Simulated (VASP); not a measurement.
AlN (wurtzite), at 0.96 of the tabulated volume:

```xyz
4
Lattice="1.5340 -2.6569 0.0000 1.5340 2.6569 0.0000 0.0000 0.0000 4.9127" Properties=species:S:1:pos:R:3 pbc="T T T"
Al     1.5340    -0.8856     2.4563
Al     1.5340     0.8856     0.0000
N      1.5340    -0.8856     4.3330
N      1.5340     0.8856     1.8766
```

The lowest empty band near Γ, direction a*, from mBJ (TB09) with spin-orbit coupling in VASP (PAW); its two spin partners are averaged. The gap over the points computed is 5.74 eV, and the next band on that side lies 2.54 eV away at the edge.

Run with 520 eV cut-off, 9×9×5 Γ-centred mesh, Gaussian smearing of 0.050 eV, potentials Al N.

```
distance from the edge in k (1/Å)  distance in energy (meV)
---------------------------------  ------------------------
0.018                                                   3.5
0.025                                                   6.7
0.035                                                  13.1
0.050                                                  26.7
0.070                                                  52.0
```

Q: Fit E(1 + αE) = ħ²k²/2m* (ħ²/2m0 = 3.810 eV Å²) and predict the row at 0.095 1/Å.

A: The rows don't resolve α, so a parabola serves: the electron mass is m* = 0.358 m0, and so 95.9 meV. The run gave 94.7 meV, -1.2 meV from the fit.

Left out are points under 3 meV from the edge, since the levels carry 0.1 meV, and points farther than half the way to the next band.

The compound is AlN in the wurtzite structure. The cell was not relaxed at this level.
